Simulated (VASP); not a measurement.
# CsSe2I6 (Fm-3m) in VASP: single point with PBE

Aim: the single point of CsSe2I6 with PBE.

All numbers are computed with VASP 6.6.1; they aren't measurements. Logs are shortened: lines on timing, memory, paths and dates and some standing lists are left out, and cuts for length are marked.

## (1) The cell of the first run

It takes space group Fm-3m (No. 225, cubic). Conventional cell: a = 11.850 Å, b = 11.850 Å, c = 11.850 Å, α = 90.00°, β = 90.00°, γ = 90.00°. Cs (site symmetry m-3m) is surrounded by 6 I at 3.47 Å. Around Se (site symmetry -43m) lie 12 I at 4.22 Å. I (site symmetry 4mm) is surrounded by 4 I at 3.47 Å and 1 Cs at 3.47 Å.

The cell was built by a generator and needn't be a form met in nature.

## (2) Single point, PBE (species swapped into the Cs2TaCl6 type (Fm-3m, No. 225))

Contents of INCAR:

```
SYSTEM = CsSe2I6
PREC     = Accurate       ! precision mode
ENCUT    = 520            ! plane-wave cutoff, eV
EDIFF    = 1E-6           ! SCF threshold, eV
ISMEAR   = 0              ! smearing method
SIGMA    = 0.1            ! smearing width, eV
LREAL    = .False.        ! projectors in reciprocal space
LASPH    = .True.         ! aspherical terms in the spheres
NELM     = 100            ! most SCF steps
ALGO     = Fast           ! electronic algorithm
ISIF     = 2              ! what is computed and relaxed
LWAVE    = .False.        ! write WAVECAR
LCHARG   = .False.        ! write CHGCAR
GGA      = PE             ! functional
NBANDS   = 42             ! bands
```

Contents of KPOINTS:

```
regular mesh
0
Gamma
  6 6 6
  0 0 0
```

Contents of POSCAR:

```
CsSe2I6
1.0
    0.0000000000      5.9248537295      5.9248537295
    5.9248537295      0.0000000000      5.9248537295
    5.9248537295      5.9248537295      0.0000000000
Cs Se I
1 2 6
Direct
    0.0000000000      0.0000000000      0.0000000000
    0.2500000000      0.2500000000      0.2500000000
    0.7500000000      0.7500000000      0.7500000000
    0.7067901166      0.2932098834      0.2932098834
    0.2932098834      0.7067901166      0.2932098834
    0.2932098834      0.7067901166      0.7067901166
    0.7067901166      0.2932098834      0.7067901166
    0.2932098834      0.2932098834      0.7067901166
    0.7067901166      0.7067901166      0.2932098834
```

Potentials or basis: VASP PAW PBE potentials, release 64 (Cs_sv, Se, I).

Run with:

```bash
> cat potpaw_PBE.64/Cs_sv/POTCAR potpaw_PBE.64/Se/POTCAR potpaw_PBE.64/I/POTCAR > POTCAR
> mpirun -np 1 vasp_std > vasp.out
```

OUTCAR:

```text
SYSTEM = CsSe2I6
   PREC = Accurate
   ENCUT = 520
   EDIFF = 1E-6
   ISMEAR = 0
   LREAL = .False.
   LASPH = .True.
   NELM = 100
   ISIF = 2
   GGA = PE

 ion  position               nearest neighbor table
   1  0.000  0.000  0.000-
   2  0.250  0.250  0.250-
   3  0.750  0.750  0.750-
   4  0.707  0.293  0.293-   5 3.47   7 3.47   8 3.47   9 3.47
   5  0.293  0.707  0.293-   4 3.47   6 3.47   8 3.47   9 3.47
   6  0.293  0.707  0.707-   5 3.47   7 3.47   8 3.47   9 3.47
   7  0.707  0.293  0.707-   4 3.47   6 3.47   8 3.47   9 3.47
   8  0.293  0.293  0.707-   4 3.47   5 3.47   6 3.47   7 3.47
   9  0.707  0.707  0.293-   4 3.47   5 3.47   6 3.47   7 3.47

  LATTYP: Found a face centered cubic cell.
 ALAT       =    11.8497074590

  Lattice vectors:

 A1 = (   0.0000000000,   5.9248537295,   5.9248537295)
 A2 = (   5.9248537295,   0.0000000000,   5.9248537295)
 A3 = (   5.9248537295,   5.9248537295,   0.0000000000)

Analysis of symmetry for initial positions (statically):
=====================================================================
 Subroutine PRICEL returns:
 Original cell was already a primitive cell.

 Routine SETGRP: Setting up the symmetry group for a
 face centered cubic supercell.

 Subroutine GETGRP returns: Found 48 space group operations
 (whereof 48 operations were pure point group operations)
 out of a pool of 48 trial point group operations.

The static configuration has the point symmetry O_h .

Analysis of symmetry for dynamics (positions and initial velocities):
=====================================================================
 Subroutine PRICEL returns:
 Original cell was already a primitive cell.

 Routine SETGRP: Setting up the symmetry group for a
 face centered cubic supercell.

 Subroutine GETGRP returns: Found 48 space group operations
 (whereof 48 operations were pure point group operations)
 out of a pool of 48 trial point group operations.

The dynamic configuration has the point symmetry O_h .

 Subroutine INISYM returns: Found 48 space group operations
 (whereof 48 operations are pure point group operations),
 and found     1 'primitive' translations

----------------------------------------------------------------------------------------

                                     Primitive cell

  volume of cell :     415.9708

  direct lattice vectors                    reciprocal lattice vectors
     0.000000000  5.924853729  5.924853729    -0.084390269  0.084390269  0.084390269
     5.924853729  0.000000000  5.924853729     0.084390269 -0.084390269  0.084390269
     5.924853729  5.924853729  0.000000000     0.084390269  0.084390269 -0.084390269

  length of vectors
     8.379008499  8.379008499  8.379008499     0.146168234  0.146168234  0.146168234

  position of ions in fractional coordinates (direct lattice)
     0.000000000  0.000000000  0.000000000
     0.250000000  0.250000000  0.250000000
     0.750000000  0.750000000  0.750000000
     0.706790117  0.293209883  0.293209883
     0.293209883  0.706790117  0.293209883
     0.293209883  0.706790117  0.706790117
     0.706790117  0.293209883  0.706790117
     0.293209883  0.293209883  0.706790117
     0.706790117  0.706790117  0.293209883

  ion indices of the primitive-cell ions
   primitive index   ion index
                 1           1
                 2           2
                 3           3
                 4           4
                 5           5
                 6           6
                 7           7
                 8           8
                 9           9

----------------------------------------------------------------------------------------

 KPOINTS: regular mesh

Automatic generation of k-mesh.
 Grid dimensions read from file:
 generate k-points for:    6    6    6

 Generating k-lattice:

  Cartesian coordinates                     Fractional coordinates (reciprocal lattice)
    -0.014065045  0.014065045  0.014065045     0.166666667  0.000000000  0.000000000
     0.014065045 -0.014065045  0.014065045     0.000000000  0.166666667  0.000000000
     0.014065045  0.014065045 -0.014065045     0.000000000  0.000000000  0.166666667

  Length of vectors
     0.024361372  0.024361372  0.024361372

  Shift w.r.t. Gamma in fractional coordinates (k-lattice)
     0.000000000  0.000000000  0.000000000

 Subroutine IBZKPT returns following result:
 ===========================================

 Found     16 irreducible k-points:

 Following reciprocal coordinates:
            Coordinates               Weight
  0.000000  0.000000  0.000000      1.000000
  0.166667  0.000000  0.000000      8.000000
  0.333333  0.000000  0.000000      8.000000
  0.500000  0.000000  0.000000      4.000000
  0.166667  0.166667  0.000000      6.000000
  0.333333  0.166667  0.000000     24.000000
[... 8 lines left out ...]
 -0.333333  0.333333  0.166667     24.000000
 -0.333333  0.500000  0.166667     12.000000
   k-points           NKPTS =     16   k-points in BZ     NKDIM =     16   number of bands    NBANDS=     42
   number of dos      NEDOS =    301   number of ions     NIONS =      9
   total plane-waves  NPLWV = 262144
   dimension x,y,z NGX =    64 NGY =   64 NGZ =   64
   dimension x,y,z NGXF=   128 NGYF=  128 NGZF=  128
   ions per type =               1   2   6
   NGX,Y,Z   is equivalent  to a cutoff of  12.70, 12.70, 12.70 a.u.
   NGXF,Y,Z  is equivalent  to a cutoff of  25.40, 25.40, 25.40 a.u.
 SYSTEM =  CsSe2I6
   PREC   = accura    normal or accurate (medium, high low for compatibility)
   ISTART =      0    job   : 0-new  1-cont  2-samecut
   ICHARG =      2    charge: 1-file 2-atom 10-const
   ISPIN  =      1    spin polarized calculation?
   LNONCOLLINEAR =      F non collinear calculations
   LSORBIT =      F    spin-orbit coupling
   LASPH  =      T    aspherical Exc in radial PAW
   ENCUT  =  520.0 eV  38.22 Ry    6.18 a.u.  15.58 15.58 15.58*2*pi/ulx,y,z
   NELM   =    100;   NELMIN=  2; NELMDL= -5     # of ELM steps
   EDIFF  = 0.1E-05   stopping-criterion for ELM
   LREAL  =      F    real-space projection
[... 7 lines left out ...]
   TEBEG  =    0.0;   TEEND  =   0.0 temperature during run
   PSTRESS=    0.0 pullay stress
   NELECT =      63.0000    total number of electrons
   NUPDOWN=      -1.0000    fix difference up-down
   EMIN   =  10.00;   EMAX   =-10.00  energy-range for DOS
   EFERMI =   0.00;   METHOD = LEGACY
   ISMEAR =     0;   SIGMA  =   0.10  broadening in eV -4-tet -1-fermi 0-gaus
   EFERMI_NEDOS =   21; number of points for ismear=-14 and -15
   IALGO  =     68    algorithm
   IMIX   =      4    mixing-type and parameters
     AMIX     =   0.40;   BMIX     =  1.00
     AMIX_MAG =   1.60;   BMIX_MAG =  1.00
  volume/ion in A,a.u.               =      46.22       311.90
  Fermi-wavevector in a.u.,A,eV,Ry     =   0.872638  1.649046 10.360793  0.761497
  Thomas-Fermi vector in A             =   1.991916
   LORBIT       =      0    0 simple, 1 ext, 2 COOP (PROOUT), +10 PAW based schemes
   GGA     = PE    functional components
   LHFCALC =     F    Hartree Fock is set to
   AEXX    =    0.0000 exact exchange contribution
   IVDW    =     0    specifies the selected vdW correction
   LEPSILON=     F    determine dielectric tensor
   LRPA    =     F    only Hartree local field effects (RPA)
 non-spin polarized calculation
 RMM-DIIS sequential band-by-band and
 Gauss-broadening in eV      SIGMA  =   0.10
  energy-cutoff  :      520.00
  volume of cell :      415.97
 maximum number of plane-waves:     11228
 NGX is ok and might be reduce to    64
   NGX = 31   NGY = 31   NGZ = 31

 number of electron      63.0000001 magnetization

 Free energy of the ion-electron system (eV)
  ---------------------------------------------------
  ext. energy  EPLUGINS =         0.00000000
  ---------------------------------------------------
  free energy    TOTEN  =       -11.16968641 eV

  energy without entropy =      -11.02011681  energy(sigma->0) =      -11.09490161

 E-fermi :   0.8939     XC(G=0):  -7.5831

 val. band max:        0.8868181936   @ k =  -0.3333   0.3333   0.0000
 cond. band min:       0.8940364278   @ k =  -0.3333   0.5000   0.1667
 fundamental gap:      0.0072182343
 Fermi energy:         0.8938865019

 k-point     1 :       0.0000    0.0000    0.0000
  band No.  band energies     occupation
      1     -19.3527      2.00000
      2     -11.6619      2.00000
      3     -10.8711      2.00000
      4     -10.8711      2.00000
      5     -10.8711      2.00000
      6     -10.4159      2.00000
[... 34 lines left out ...]
     41       6.6265      0.00000
     42       6.7207      0.00000

 k-point     2 :       0.1667    0.0000    0.0000
  band No.  band energies     occupation
      1     -19.3527      2.00000
      2     -11.6596      2.00000
      3     -10.8731      2.00000
      4     -10.8615      2.00000
      5     -10.8615      2.00000
      6     -10.4299      2.00000
[... 34 lines left out ...]
     41       6.7479      0.00000
     42       6.9157      0.00000

 k-point     3 :       0.3333    0.0000    0.0000
  band No.  band energies     occupation
      1     -19.3527      2.00000
      2     -11.6548      2.00000
      3     -10.8775      2.00000
      4     -10.8405      2.00000
      5     -10.8405      2.00000
      6     -10.4597      2.00000
[... 34 lines left out ...]
     41       7.0147      0.00000
     42       7.3417      0.00000

 k-point     4 :       0.5000    0.0000    0.0000
  band No.  band energies     occupation
      1     -19.3526      2.00000
      2     -11.6523      2.00000
      3     -10.8800      2.00000
      4     -10.8286      2.00000
      5     -10.8286      2.00000
      6     -10.4759      2.00000
[... 484 lines left out ...]
     41       7.2574      0.00000
     42       7.4758      0.00000

 k-point    15 :      -0.3333    0.3333    0.1667
  band No.  band energies     occupation
      1     -19.3526      2.00000
      2     -11.6321      2.00000
      3     -10.8909      2.00000
      4     -10.8794      2.00000
      5     -10.8385      2.00000
      6     -10.4588      2.00000
[... 34 lines left out ...]
     41       7.5782      0.00000
     42       7.6792      0.00000

 k-point    16 :      -0.3333    0.5000    0.1667
  band No.  band energies     occupation
      1     -19.3526      2.00000
      2     -11.6229      2.00000
      3     -10.9041      2.00000
      4     -10.8873      2.00000
      5     -10.8499      2.00000
      6     -10.4476      2.00000
[... 34 lines left out ...]
     41       7.7357      0.00000
     42       7.8418      0.00000

------------------------ aborting loop because EDIFF is reached ----------------------------------------

  FORCE on cell =-STRESS in cart. coord.  units (eV):
  Direction    XX          YY          ZZ          XY          YZ          ZX
  --------------------------------------------------------------------------------------
  -------------------------------------------------------------------------------------
  Total        0.0347149      0.0347149      0.0347149      0.0000000      0.0000000     -0.0000000
  in kB        0.1337097      0.1337097      0.1337097      0.0000000      0.0000000     -0.0000000
  external PRESSURE =       0.1337097 kB  Pullay stress =       0.0000000 kB

 VOLUME and BASIS-vectors are now :
 -----------------------------------------------------------------------------
  energy-cutoff  :      520.00
  volume of cell :      415.97
      direct lattice vectors                 reciprocal lattice vectors
     0.000000000  5.924853729  5.924853729    -0.084390269  0.084390269  0.084390269
     5.924853729  0.000000000  5.924853729     0.084390269 -0.084390269  0.084390269
     5.924853729  5.924853729  0.000000000     0.084390269  0.084390269 -0.084390269

 POSITION                                       TOTAL-FORCE (eV/Angst)
 -----------------------------------------------------------------------------------
      0.00000      0.00000      0.00000        -0.000000     -0.000000      0.000000
      2.96243      2.96243      2.96243        -0.000000      0.000000      0.000000
      8.88728      8.88728      8.88728        -0.000000     -0.000000     -0.000000
      3.47445      5.92485      5.92485         0.014577     -0.000000      0.000000
      5.92485      3.47445      5.92485        -0.000000      0.014577      0.000000
      8.37526      5.92485      5.92485        -0.014577     -0.000000      0.000000
      5.92485      8.37526      5.92485        -0.000000     -0.014577      0.000000
      5.92485      5.92485      3.47445        -0.000000     -0.000000      0.014577
      5.92485      5.92485      8.37526        -0.000000     -0.000000     -0.014577
 -----------------------------------------------------------------------------------
    total drift:                               -0.000000      0.000000      0.000000

  FREE ENERGIE OF THE ION-ELECTRON SYSTEM (eV)
  ---------------------------------------------------
  free  energy   TOTEN  =       -11.1696864116 eV

  energy  without entropy=      -11.0201168086  energy(sigma->0) =      -11.09490161
```

Run time: 6.1 min. Hardware: 1 thread of Intel Xeon Platinum 8259CL at 2.50GHz (Skylake/Cascade Lake), shared host; peak memory 0.69 GiB.

Results:

```
Free energy            : -11.1697 eV
Pressure               : 0.0 GPa
Largest force          : 0.015 eV/Å
Band gap on the k mesh : none (metal or under the smearing width)
```

Forces in eV/Å, atoms in the order of the input:
```
Cs   0.000  0.000  0.000
Se   0.000  0.000  0.000
Se   0.000  0.000  0.000
I    0.015  0.000  0.000
I    0.000  0.015  0.000
I   -0.015  0.000  0.000
I    0.000 -0.015  0.000
I    0.000  0.000  0.015
I    0.000  0.000 -0.015
```

Levels at points of the mesh, in eV from the Fermi level:
```
           k point  band 28  band 29  band 30  band 31  band 32  band 33  band 34  band 35
(0.00, 0.00, 0.00)    -0.03    -0.03    -0.03     0.09     0.09     0.09     0.36     0.36
(0.50, 0.00, 0.00)    -0.47    -0.26    -0.06     0.03     0.03     0.17     0.17     0.26
(0.50, 0.50, 0.00)    -0.46    -0.46    -0.40    -0.33     0.06     0.06     0.08     0.34
```

Caveat: an odd number of electrons without spin polarisation forces a metal; a magnetic or distorted state may lie lower. Spin-orbit coupling is left out, which matters for the levels of Cs, I.
